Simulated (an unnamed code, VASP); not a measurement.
**Two plane-wave programs on TaSb**

File POSCAR:

```
TaSb
1.0
    0.0000000000      2.9770510000      2.9770510000
    2.9770510000      0.0000000000      2.9770510000
    2.9770510000      2.9770510000      0.0000000000
Ta Sb
1 1
Direct
    0.0000000000      0.0000000000      0.0000000000
    0.5000000000      0.5000000000      0.5000000000
```

Contents of INCAR.step1:

```
  ALGO = Normal
  EDIFF = 1E-4
  ENCUT = 520
  GGA = PE
  ISMEAR = -1
  LASPH = True
  LCHARG = False
  LREAL = False
  LWAVE = True
  NBANDS = 15
  NELM = 100
  PREC = Accurate
  SIGMA = 0.0551
```

Contents of INCAR.step2:

```
  ALGO = Normal
  EDIFF = 1E-6
  ENCUT = 520
  ISIF = 2
  ISMEAR = -1
  ISTART = 1
  LASPH = True
  LCHARG = True
  LELF = True
  LMIXTAU = True
  LREAL = False
  LVHAR = True
  LWAVE = False
  METAGGA = R2SCAN
  NBANDS = 15
  NELM = 100
  PREC = Accurate
  SIGMA = 0.0551
```

KPOINTS

```
k-points
0
Gamma
  10 10 10
```

Input for the unnamed code:

```yaml
crystal:
  lattice:
    - [0.0, 2.977051, 2.977051]
    - [2.977051, 0.0, 2.977051]
    - [2.977051, 2.977051, 0.0]
  atoms:
    - { symbol: Ta, position: [0.0, 0.0, 0.0] }
    - { symbol: Sb, position: [0.5, 0.5, 0.5] }
  symmetry: { tolerance: 0.0003 }
kpoints:
  mp_grid: { grid: [10, 10, 10], shift: [0, 0, 0] }
  band_path:
    path:
      - [0.0, 0.0, 0.0]
      - [0.5, 0.0, 0.5]
      - [0.625, 0.25, 0.625]
      - [0.375, 0.375, 0.75]
      - [0.0, 0.0, 0.0]
      - [0.5, 0.5, 0.5]
      - [0.5, 0.25, 0.75]
      - [0.5, 0.0, 0.5]
    npoints: 8
magnetization:
  spin_polarized: false
scf:
  occupations: { method: fermi_dirac, width: 0.0551 }
  lower_state_search: "off"
  max_iter: 200
hamiltonian:
  pseudopotentials: { kind: paw }
  xc: r2scan
basis:
  ecutwfc: 500
  fft_grid_basis: typed
output:
  forces: true
  stress: true
  eigenvalues: true
  bader: true
  populations: true
  elf: true
  write_potential: true
  volumetric_format: npy
  dos:
    e_range: [-12, 8]
    de: 0.05
    projected: { site_lists: { Sb: [Sb], Ta: [Ta] } }
checkpoint:
  read: saved_state
```

The cell was built by a generator and needn't be a form met in nature.

Alike in both runs: task single point; functional r2SCAN; k mesh 10 × 10 × 10; occupations fermi-dirac, width 0.0551 eV; no spin polarisation.

|  | VASP | unnamed code |
| --- | --- | --- |
| version | VASP 6.6.1 | unnamed code |
| potentials or method | VASP PAW PBE potentials, release 64 (Ta_pv, Sb) | PAW plane waves |
| plane-wave cutoff (eV) | 520 | 500 |
| valence electrons in the cell | 16 | 28 |

```tsv
	VASP	unnamed code	unnamed code less VASP
pressure (GPa)	-14.4	-14.6	-0.21
```

With one functional, cell and mesh, what is left measures potentials, basis and numerics. The two sets of potentials don't hold the same shells in valence.

Caveats: the PAW data sets were made with another functional, which shifts forces and pressure a little (VASP). The runs have no spin-orbit coupling, so splittings on Sb, Ta are missing.
